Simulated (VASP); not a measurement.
Level of theory: PBE GGA, VASP's PBE PAW potentials (set 64) (plane waves; VASP 6.6.1).

A VASP calculation is set up with these files.

KPOINTS:
```
Regular mesh
0
Gamma
 6 6 6
0 0 0
```

File POSCAR:
```
ZnSiP2
1.0
 -2.6241768415   2.6241768415   5.1015865555
  2.6241768415  -2.6241768415   5.1015865555
  2.6241768415   2.6241768415  -5.1015865555
Zn Si P
2 2 4
direct
  0.0000000000   0.0000000000   0.0000000000
  0.7500000000   0.2500000000   0.5000000000
  0.5000000000   0.5000000000   0.0000000000
  0.2500000000   0.7500000000   0.5000000000
  0.8750000000   0.8601255190   0.4851255190
  0.1398744810   0.6250000000   0.0148744810
  0.3750000000   0.3898744810   0.5148744810
  0.6101255190   0.1250000000   0.9851255190
```

**INCAR**
```
# general
SYSTEM  = ZnSiP2
PREC    = Accurate
ENCUT   = 500
LREAL   = F
LASPH   = T

# electronic loop
EDIFF   = 1E-6
NELM    = 100
ALGO    = Normal
LMAXMIX = 4

# smearing
ISMEAR  = 0
SIGMA   = 0.05

# functional
GGA     = PE

# ions
IBRION  = 2
NSW     = 40
ISIF    = 3
EDIFFG  = -0.02
PSTRESS = 100

# output
LWAVE   = F
LCHARG  = F
```

POTCAR, in this order: Zn Si P (PBE.64 set). Program: vasp_std.

Output

File OSZICAR:
```
       N       E                     dE             d eps       ncg     rms          rms(c)
DAV:   1     0.330494463041E+03    0.33049E+03   -0.22839E+04  1860   0.171E+03
DAV:   2    -0.769605334151E+00   -0.33126E+03   -0.32297E+03  1902   0.368E+02
DAV:   3    -0.371614175607E+02   -0.36392E+02   -0.35514E+02  2211   0.119E+02
DAV:   4    -0.383132154301E+02   -0.11518E+01   -0.11483E+01  2231   0.214E+01
DAV:   5    -0.383389388286E+02   -0.25723E-01   -0.25716E-01  2314   0.328E+00    0.134E+01
DAV:   6    -0.368603348280E+02    0.14786E+01   -0.47003E+00  2570   0.630E+01    0.925E+00
DAV:   7    -0.368076649072E+02    0.52670E-01   -0.36653E+00  2042   0.132E+01    0.441E+00
DAV:   8    -0.367987722633E+02    0.88926E-02   -0.87575E-02  2762   0.242E+00    0.175E+00
DAV:   9    -0.367937099966E+02    0.50623E-02   -0.39390E-02  2366   0.303E+00    0.206E-01
DAV:  10    -0.367931190716E+02    0.59092E-03   -0.52860E-03  2876   0.117E+00    0.168E-01
DAV:  11    -0.367933577639E+02   -0.23869E-03   -0.10925E-03  2263   0.201E-01    0.570E-02
DAV:  12    -0.367933899555E+02   -0.32192E-04   -0.82143E-05  2403   0.644E-02    0.300E-02
DAV:  13    -0.367934043419E+02   -0.14386E-04   -0.10824E-04  2901   0.835E-02    0.182E-02
DAV:  14    -0.367934012289E+02    0.31130E-05   -0.31648E-05  2453   0.752E-02    0.132E-02
DAV:  15    -0.367934015821E+02   -0.35320E-06   -0.44669E-06  2244   0.101E-02
   1 F= -.28022568E+02 E0= -.28022568E+02  d E =-.280226E+02
```

File OUTCAR:
```
------------------------ aborting loop because EDIFF is reached ----------------------------------------
  FORCE on cell =-STRESS in cart. coord.  units (eV):
  Direction    XX          YY          ZZ          XY          YZ          ZX
  --------------------------------------------------------------------------------------
  Total        8.8233347      8.8233347      8.8769801      0.0000000      0.0000000      0.0000000
  in kB      100.5985892    100.5985892    101.2102231      0.0000000      0.0000000      0.0000000
  external PRESSURE =       0.8024672 kB  Pullay stress =     100.0000000 kB
  volume of cell :      140.52
      direct lattice vectors                 reciprocal lattice vectors
    -2.624176842  2.624176842  5.101586555     0.000000000  0.190535940  0.098008726
     2.624176842 -2.624176842  5.101586555     0.190535940  0.000000000  0.098008726
     2.624176842  2.624176842 -5.101586555     0.190535940  0.190535940  0.000000000
 POSITION                                       TOTAL-FORCE (eV/Angst)
 -----------------------------------------------------------------------------------
      0.00000      0.00000      0.00000         0.000000      0.000000      0.000000
      0.00000      2.62418      2.55079        -0.000000      0.000000     -0.000000
      0.00000      0.00000      5.10159         0.000000      0.000000     -0.000000
      2.62418      0.00000      2.55079         0.000000      0.000000     -0.000000
      1.23402      1.31209      6.37698         0.005331      0.000000      0.000000
      1.31209     -1.23402      3.82619         0.000000     -0.005331     -0.000000
      1.39015      1.31209      1.27540        -0.005331      0.000000     -0.000000
      1.31209      3.85820     -1.27540        -0.000000      0.005331      0.000000
 -----------------------------------------------------------------------------------
    total drift:                                0.000012      0.000012      0.000003
  FREE ENERGIE OF THE ION-ELECTRON SYSTEM (eV)
  ---------------------------------------------------
  free  energy   TOTEN  =       -36.7934015821 eV

  energy  without entropy=      -36.7934015821  energy(sigma->0) =      -36.79340158
  enthalpy is  TOTEN    =       -28.0225681088 eV   P V=        8.7708334733

 reached required accuracy - stopping structural energy minimisation
```
(Selected blocks of OUTCAR.)

The compound is ZnSiP2 in the chalcopyrite structure. It was relaxed first under an external pressure of 10 GPa.
